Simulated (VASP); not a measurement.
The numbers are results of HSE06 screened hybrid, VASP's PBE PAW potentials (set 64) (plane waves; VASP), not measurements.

VASP ran on this input.

**KPOINTS**
```
Automatic mesh
0
Gamma
1 1 1
0 0 0
```

POSCAR:
```
Zn36HO36
1
    4.9323206973    -8.5430314063     0.0000000000
    4.9323206973     8.5430314063     0.0000000000
    0.0000000000     0.0000000000    10.5847754337
Zn O H
36 36 1
Direct
  0.2219729724   0.1103550709   0.2477991891
  0.1105661810   0.2221305735   0.9996294750
  0.2221489434   0.1112601411   0.7516938183
  0.1175920957   0.2256050637   0.5027138907
  0.2220654507   0.4451992948   0.2476256891
  0.1107192036   0.5563424453   0.0002378653
  0.2221407092   0.4441671985   0.7517909057
  0.1105231015   0.5564420041   0.5010938914
  0.2216357481   0.7775414320   0.2515863133
  0.1108131807   0.8882430706   0.0002831876
  0.2228742934   0.7781816837   0.7509618890
  0.1105001800   0.8876298283   0.5010859936
  0.5551295404   0.1120838658   0.2534223724
  0.4450556509   0.2221627522   0.9997967089
  0.5565335543   0.1105425741   0.7524653031
  0.4413899370   0.2255450603   0.5025845014
  0.5565112500   0.4450481349   0.2478908387
  0.4450807785   0.5565378451   0.9997752965
  0.5556727577   0.4446735972   0.7516131236
  0.4412466043   0.5496792933   0.5028170610
  0.5550076112   0.7764821232   0.2534823880
  0.4447319902   0.8891817920   0.0037356782
  0.5565899167   0.7798827504   0.7524686176
  0.4443538434   0.8889573755   0.5016357343
  0.8908409840   0.1122033694   0.2534891013
  0.7778285298   0.2223387407   0.0035797029
  0.8869151206   0.1102105450   0.7527607437
  0.7783518809   0.2228580194   0.5014656378
  0.8892957264   0.4452397840   0.2514629371
  0.7787910114   0.5562626707   0.0004783550
  0.8886958530   0.4439914770   0.7509260490
  0.7789141787   0.5563841628   0.5010989201
  0.8894620249   0.7775726166   0.2515820290
  0.7777630317   0.8889794967   0.0037553387
  0.8888417348   0.7783610487   0.7508845454
  0.7781784957   0.8889861076   0.5015145306
  0.2188885441   0.1045238721   0.4351108776
  0.1110543166   0.2223187839   0.1889099235
  0.2221815754   0.1108072125   0.9410209293
  0.1081064578   0.2206927374   0.6947165145
  0.2190761838   0.4478736543   0.4349309361
  0.1103676815   0.5565002943   0.1888968117
  0.2221380467   0.4450367537   0.9410307803
  0.1111970448   0.5557699176   0.6906812591
  0.2226154008   0.7780329980   0.4407377946
  0.1104287631   0.8873933089   0.1889207468
  0.2235272243   0.7786408593   0.9402317415
  0.1111506185   0.8888688043   0.6906230403
  0.5540885520   0.1132409562   0.4433476320
  0.4448816425   0.2222924458   0.1890752261
  0.5564369356   0.1105965285   0.9421713759
  0.4456971902   0.2210933507   0.6945480662
  0.5617614972   0.4479290860   0.4351069059
  0.4449020073   0.5562155508   0.1890306340
  0.5563732292   0.4449580527   0.9409772128
  0.4457676882   0.5584352865   0.6947084557
  0.5539242178   0.7743045604   0.4434131859
  0.4449892506   0.8892459034   0.1934940873
  0.5563951301   0.7794808586   0.9421420299
  0.4448999819   0.8893388660   0.6910713729
  0.8931066599   0.1133109652   0.4434406121
  0.7778937417   0.2220003812   0.1933424225
  0.8874346157   0.1104618270   0.9422725252
  0.7777410891   0.2220722202   0.6909724359
  0.8888178844   0.4445291286   0.4406865560
  0.7794096066   0.5565772826   0.1890682561
  0.8883791660   0.4435581565   0.9402124314
  0.7780852610   0.5559330396   0.6906518241
  0.8888988826   0.7780524552   0.4407677519
  0.7778258749   0.8893361799   0.1934516474
  0.8885374773   0.7784919821   0.9402081034
  0.7778032590   0.8892780961   0.6909046308
  0.3317122356   0.3330956345   0.5573756410
```

INCAR:
```
AEXX  =  0.25
ALGO  =  Normal
EDIFF  =  1E-5
ENCUT  =  400
GGA  =  PE
HFSCREEN  =  0.2
ISIF  =  0
ISMEAR  =  0
ISYM  =  0
LASPH  =  .TRUE.
LCHARG  =  .FALSE.
LHFCALC  =  .TRUE.
LMAXMIX  =  4
LREAL  =  Auto
LWAVE  =  .FALSE.
NELECT  =  650.0
NELM  =  50
NELMIN  =  4
PREC  =  Normal
PRECFOCK  =  Fast
SIGMA  =  0.05
SYSTEM  =  Zn36HO36
```

POTCAR, in this order: Zn O H (PBE.64 set). Program: vasp_gam. Read from the step before: WAVECAR.

The run wrote:

OUTCAR:
```
 ion  position               nearest neighbor table
   1  0.222  0.110  0.248-  37 1.98  50 2.00  38 2.00  46 2.00
   2  0.111  0.222  1.000-  63 2.00  43 2.00  39 2.00  38 2.00
   3  0.222  0.111  0.752-  40 2.00  52 2.00  39 2.00  48 2.01
   4  0.118  0.226  0.503-  73 1.92  61 2.02  41 2.03  37 2.03  40 2.03
   5  0.222  0.445  0.248-  41 1.98  54 2.00  38 2.00  42 2.00
   6  0.111  0.556  0.000-  42 2.00  47 2.00  67 2.00  43 2.00
   7  0.222  0.444  0.752-  40 2.00  43 2.00  56 2.00  44 2.01
   8  0.111  0.556  0.501-  41 1.98  45 2.00  65 2.00  44 2.01
   9  0.222  0.778  0.252-  42 2.00  46 2.00  45 2.00  58 2.00
  10  0.111  0.888  0.000-  46 2.00  39 2.00  71 2.00  47 2.00
  11  0.223  0.778  0.751-  60 2.00  47 2.00  44 2.00  48 2.00
  12  0.111  0.888  0.501-  37 1.98  69 2.00  45 2.00  48 2.01
  13  0.555  0.112  0.253-  50 2.00  62 2.01  58 2.01  49 2.01
  14  0.445  0.222  1.000-  51 2.00  55 2.00  39 2.00  50 2.00
  15  0.557  0.111  0.752-  52 1.99  60 2.00  64 2.00  51 2.01
  16  0.441  0.226  0.503-  73 1.94  49 2.02  53 2.03  37 2.03  52 2.03
  17  0.557  0.445  0.248-  53 1.98  50 2.00  54 2.00  66 2.00
  18  0.445  0.557  1.000-  59 2.00  55 2.00  54 2.00  43 2.00
  19  0.556  0.445  0.752-  52 2.00  56 2.00  55 2.00  68 2.01
  20  0.441  0.550  0.503-  73 1.94  57 2.02  41 2.03  53 2.03  56 2.03
  21  0.555  0.776  0.253-  54 2.00  58 2.01  70 2.01  57 2.01
  22  0.445  0.889  0.004-  59 2.00  51 2.00  47 2.01  58 2.01
  23  0.557  0.780  0.752-  56 1.99  60 2.00  72 2.00  59 2.01
  24  0.444  0.889  0.502-  45 2.00  60 2.01  57 2.01  49 2.01
  25  0.891  0.112  0.253-  38 2.00  62 2.01  70 2.01  61 2.01
  26  0.778  0.222  0.004-  51 2.00  63 2.00  67 2.01  62 2.01
  27  0.887  0.110  0.753-  40 1.99  72 2.00  64 2.00  63 2.01
  28  0.778  0.223  0.501-  65 2.00  64 2.01  49 2.01  61 2.01
  29  0.889  0.445  0.251-  42 2.00  66 2.00  65 2.00  62 2.00
  30  0.779  0.556  0.000-  66 2.00  55 2.00  71 2.00  67 2.00
  31  0.889  0.444  0.751-  64 2.00  67 2.00  44 2.00  68 2.01
  32  0.779  0.556  0.501-  53 1.98  69 2.00  65 2.00  68 2.01
  33  0.889  0.778  0.252-  66 2.00  46 2.00  69 2.00  70 2.01
  34  0.778  0.889  0.004-  59 2.00  63 2.00  71 2.01  70 2.01
  35  0.889  0.778  0.751-  72 2.00  48 2.00  71 2.00  68 2.00
  36  0.778  0.889  0.502-  69 2.00  72 2.00  57 2.01  61 2.01
  37  0.219  0.105  0.435-  12 1.98   1 1.98   4 2.03  16 2.03
  38  0.111  0.222  0.189-  25 2.00   5 2.00   2 2.00   1 2.00
  39  0.222  0.111  0.941-  10 2.00   2 2.00  14 2.00   3 2.00
...
```

OSZICAR:
```
       N       E                     dE             d eps       ncg     rms          rms(c)
DAV:   1    -0.409407837165E+03   -0.40941E+03   -0.26031E+01   963   0.431E+01    0.106E+01
DAV:   2    -0.409180354356E+03    0.22748E+00   -0.11487E+01   927   0.147E+01    0.370E+00
DAV:   3    -0.409198687456E+03   -0.18333E-01   -0.14273E+00   984   0.474E+00    0.201E+00
DAV:   4    -0.409216634657E+03   -0.17947E-01   -0.22635E-01   885   0.128E+00    0.119E+00
DAV:   5    -0.409210377169E+03    0.62575E-02   -0.25967E-02   930   0.602E-01    0.694E-01
DAV:   6    -0.409208128656E+03    0.22485E-02   -0.10358E-02  1092   0.526E-01    0.409E-01
DAV:   7    -0.409207727236E+03    0.40142E-03   -0.27873E-03   984   0.245E-01    0.246E-01
DAV:   8    -0.409207516568E+03    0.21067E-03   -0.17638E-03  1038   0.161E-01    0.143E-01
DAV:   9    -0.409207545524E+03   -0.28957E-04   -0.10240E-03   876   0.897E-02    0.927E-02
DAV:  10    -0.409207514284E+03    0.31241E-04   -0.14898E-04   984   0.901E-02    0.526E-02
DAV:  11    -0.409207516172E+03   -0.18882E-05   -0.15773E-04   867   0.332E-02    0.356E-02
DAV:  12    -0.409207508929E+03    0.72432E-05   -0.44389E-06   543   0.353E-02
   1 F= -.40920751E+03 E0= -.40920751E+03  d E =-.198766E-16
```

### OUTCAR
```
------------------------ aborting loop because EDIFF is reached ----------------------------------------
  volume of cell :      892.02
      direct lattice vectors                 reciprocal lattice vectors
     4.932320697 -8.543031406  0.000000000     0.101372159 -0.058527234  0.000000000
     4.932320697  8.543031406  0.000000000     0.101372159  0.058527234  0.000000000
     0.000000000  0.000000000 10.584775434     0.000000000  0.000000000  0.094475316
  FREE ENERGIE OF THE ION-ELECTRON SYSTEM (eV)
  ---------------------------------------------------
  free  energy   TOTEN  =      -409.2075089287 eV

  energy  without entropy=     -409.2075089287  energy(sigma->0) =     -409.20750893

  exchange ACFDT corr.  =         0.00000000  see jH, gK, PRB 81, 115126
```
(Selected blocks of OUTCAR.)

The cell is charged, with a uniform compensating background. The supercell is sampled at Γ alone, which is coarse: total energies, pressure and levels can be off, energies of defects by several tenths of an eV.

The cell is a supercell with a defect, built from ZnO (wurtzite): H_i, charge -1. The cell's shape comes from a PBE relaxation. The run is not spin-polarised, so no state with unpaired spins was tried.
